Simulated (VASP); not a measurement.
# 1T-HfS2 monolayer under biaxial strain, part 7 of 7

Aim: strain 1T-HfS2 monolayer in both directions of its plane and follow energy, thickness and gap.

VASP 6.6.1, plane waves and PAW; the level of theory is named at each step.

So far. Step 19 (Strained, atoms relaxed, biaxial strain 0.03): The run ended after 3 ionic steps, 0.029 eV below its first step, once the forces on the free atoms met EDIFFG = -0.015.

## Step 21: Strained, atoms relaxed, biaxial strain 0.04 (continued)

Level of this step: PBE with D3(BJ); plane waves and PAW (Hf, S) (VASP).

OUTCAR, selected parts (step 21):

```text
 Edisp (eV)   -0.64419

 Edisp (eV)   -0.64394

  Total      -2.59363    -2.59363    -0.02182     0.00000     0.00000     0.00000
  in kB     -15.54233   -15.54233    -0.13077     0.00000     0.00000     0.00000
  external pressure =      -10.41 kB  Pullay stress =        0.00 kB

 POSITION                                       TOTAL-FORCE (eV/Angst)
 -----------------------------------------------------------------------------------
      0.00000      0.00000     11.00000         0.000000      0.000000      0.000000
     -0.00000      2.16279      9.61366        -0.000000      0.000000      0.001501
      1.87303      1.08139     12.38634         0.000000      0.000000     -0.001501
 -----------------------------------------------------------------------------------
    total drift:                               -0.000000     -0.000000     -0.000000

  FREE ENERGIE OF THE ION-ELECTRON SYSTEM (eV)
  ---------------------------------------------------
  free  energy   TOTEN  =       -23.5387551336 eV

  energy  without entropy=      -23.5387551336  energy(sigma->0) =      -23.53875513

[... 2 parts as in an earlier step ...]

[... 2 further parts left out ...]
[key lines of the parts left out:]
E-fermi :  -4.0030
```

The run ended after 4 ionic steps, 0.050 eV below its first step, once the forces on the free atoms met EDIFFG = -0.015.

## Step 22: Strained, levels with spin-orbit coupling, biaxial strain 0.04

This step: PBE with D3(BJ), spin-orbit coupling; plane waves and PAW (Hf, S) (VASP 6.6.1).

Contents of INCAR:

```
SYSTEM = HfS2
PREC = Normal
ENCUT = 350
EDIFF = 1E-06
NELM = 120
ISMEAR = 0
SIGMA = 0.03
LREAL = .FALSE.
ALGO = Fast
GGA = PE
IVDW = 12
LNONCOLLINEAR = .TRUE.
MAGMOM = 0 0 0 0 0 0 0 0 0
NBANDS = 28
GGA_COMPAT = .FALSE.
LASPH = .TRUE.
LSORBIT = .TRUE.
LMAXMIX = 4
LWAVE = .FALSE.
LCHARG = .FALSE.
KPAR = 4
IDIPOL = 3
LDIPOL = .TRUE.
DIPOL = 0.5 0.5 0.5
LVHAR = .TRUE.
LVACPOTAV = .TRUE.
```

Contents of POSCAR:

```
HfS2
1.0
    3.7460598204      0.0000000000      0.0000000000
   -1.8730299102      3.2441829686      0.0000000000
    0.0000000000      0.0000000000     22.0000000000
Hf S
1 2
Direct
    0.0000000000      0.0000000000      0.5000000000
    0.3333333333      0.6666666667      0.4369847009
    0.6666666667      0.3333333333      0.5630152991
```

Contents of KPOINTS:

```
Automatic mesh
0
Gamma
12 12 1
0 0 0
```

Contents of KPOINTS_OPT:

```
Line mode
14
Line-mode
Reciprocal
  0.00000000   0.00000000   0.00000000 GAMMA
  0.50000000   0.00000000   0.00000000 M

  0.50000000   0.00000000   0.00000000 M
  0.33333333   0.33333333   0.00000000 K

  0.33333333   0.33333333   0.00000000 K
  0.00000000   0.00000000   0.00000000 GAMMA
```

Potentials, in the order of the species: Hf and S (PBE family, release 64).

Command:

```
$ mpirun -np 4 vasp_ncl
```

The log of the run:

```text
[... set-up lines as in an earlier step ...]
 entering main loop
       N       E                     dE             d eps       ncg     rms          rms(c)
DAV:   1     0.997563819420E+02    0.99756E+02   -0.39236E+03  1072   0.583E+02
DAV:   2    -0.684242974972E+01   -0.10660E+03   -0.99997E+02  1640   0.140E+02
DAV:   3    -0.244909142572E+02   -0.17648E+02   -0.17480E+02  1416   0.654E+01
DAV:   4    -0.250485925423E+02   -0.55768E+00   -0.55501E+00  1464   0.146E+01
[...]
RMM:  22    -0.229725923641E+02   -0.38707E-05   -0.22139E-07   959   0.215E-03    0.993E-04
RMM:  23    -0.229725935466E+02   -0.11825E-05   -0.64562E-08   754   0.132E-03    0.525E-04
RMM:  24    -0.229725937412E+02   -0.19451E-06   -0.27197E-08   644   0.106E-03
 [... a notice as in an earlier step ...]

   1 F= -.23616529E+02 E0= -.23616529E+02  d E =-.548563E-19  mag=    -0.0000     0.0000    -0.0000
 Start KPOINTS_OPT (optional k-point list driver)
k-point batch [1-19\42]
       N       E                     dE             ncg
DAV:   1    -0.435153854935E+03   -0.50382E+04     1088
DAV:   2    -0.228320483766E+04   -0.18481E+04     1664
DAV:   3    -0.258130244945E+04   -0.29810E+03     1484
DAV:   4    -0.258986120277E+04   -0.85588E+01     1404
DAV:   5    -0.259014022746E+04   -0.27902E+00     1632
DAV:   6    -0.259014694512E+04   -0.67177E-02     1576
DAV:   7    -0.259014721274E+04   -0.26762E-03     1644
DAV:   8    -0.259014721919E+04   -0.64448E-05     1332
DAV:   9    -0.259014721953E+04   -0.34297E-06     1188
[...]
k-point batch [39-42\42]
       N       E                     dE             ncg
DAV:   1     0.520160726517E+04   -0.16851E+03      232
DAV:   2     0.485767710500E+04   -0.34393E+03      328
DAV:   3     0.479141668157E+04   -0.66260E+02      312
DAV:   4     0.478920539610E+04   -0.22113E+01      308
DAV:   5     0.478913118408E+04   -0.74212E-01      352
DAV:   6     0.478913026631E+04   -0.91777E-03      348
DAV:   7     0.478913022670E+04   -0.39613E-04      352
DAV:   8     0.478913022610E+04   -0.59899E-06      280
```

Wall time 50 s (4 MPI ranks of AMD EPYC 9R45, shared host); peak memory 1.7 GiB; 3.3 min of CPU time.

Parts of OUTCAR (step 22):

```text
 Edisp (eV)   -0.64394

  Total      -2.65026    -2.65026    -0.05254     0.00000    -0.00000     0.00000
  in kB     -15.88166   -15.88166    -0.31486     0.00000    -0.00000     0.00000
  external pressure =      -10.69 kB  Pullay stress =        0.00 kB

 POSITION                                       TOTAL-FORCE (eV/Angst)
 -----------------------------------------------------------------------------------
      0.00000      0.00000     11.00000        -0.000000      0.000000      0.000000
     -0.00000      2.16279      9.61366         0.000000     -0.000000      0.010309
      1.87303      1.08139     12.38634        -0.000000      0.000000     -0.010309
 -----------------------------------------------------------------------------------
    total drift:                                0.000000     -0.000000     -0.000000

  FREE ENERGIE OF THE ION-ELECTRON SYSTEM (eV)
  ---------------------------------------------------
  free  energy   TOTEN  =       -23.6165293337 eV

  energy  without entropy=      -23.6165293337  energy(sigma->0) =      -23.61652933

[... 2 parts as in an earlier step ...]

[... 1 further part left out ...]
[key lines of the parts left out:]
E-fermi :  -3.8877
```

On-site spin-orbit energy by atom:

```tsv
atom	on-site spin-orbit energy (eV)
Hf1	-0.153
S2	-0.003
S3	-0.003
```

## Step 23: All strains together

This step: monolayer under biaxial strain, PBE + D3(BJ); plane waves and PAW (VASP 6.6.1).

This step runs nothing: it gathers the runs above.

This step gave:

- lattice a: 3.602 Å

Gaps on mesh and path; the strain energy is without spin-orbit coupling. Strain series, by row:

```tsv
biaxial strain (%)	strain energy (J/m²)	thickness (Å)	gap with spin-orbit coupling (eV)	least direct gap (eV)	highest filled level below the vacuum (eV)
-4	0.1821	3.042	0.5334	1.654	5.859
-3	0.1011	3.008	0.6929	1.802	5.968
-2	0.04467	2.977	0.8399	1.905	6.069
-1	0.01149	2.941	0.9828	1.929	6.162
0	3.99e-7	2.91	1.111	1.947	6.246
1	0.008898	2.877	1.232	1.961	6.323
2	0.03693	2.845	1.342	1.972	6.393
3	0.08279	2.81	1.447	1.98	6.455
4	0.1453	2.773	1.548	1.986	6.512
```

## Step 24: Summary of results

| Quantity | Value |
| --- | --- |
| lattice a | 3.60 Å |

In words: The gap with spin-orbit coupling runs from 0.53 eV at -4 % to 1.55 eV at +4 %. Under tension its steps for each per cent are +121, +110, +105 and +101 meV. A cubic fit of the strain energy gives a curvature of 102 N/m in E = k ε², which is C11 + C12 for this hexagonal sheet. The sheet's thickness goes from 3.04 to 2.77 Å. Gaps are read on mesh and path and are too small at this level. The small cell can't ripple under compression.

[Lines on the potential files, build, host, timing and source positions are cut from VASP's logs without a mark.]

[Logs are printed without paths, hosts, clocks, repeated set-up lines and the standing remarks that a program may print on its own settings, such as how far it seeks lower states.]

[Hosts, paths, dates, database ids (printed as entryN), source tags and the programs' standing remarks are cut or masked in the printed files.]

[Runs that stopped without an error message from VASP are left out.]

[In band tables of VASP the shares of atoms and orbitals are scaled to a sum of 1 inside the atoms' spheres.]
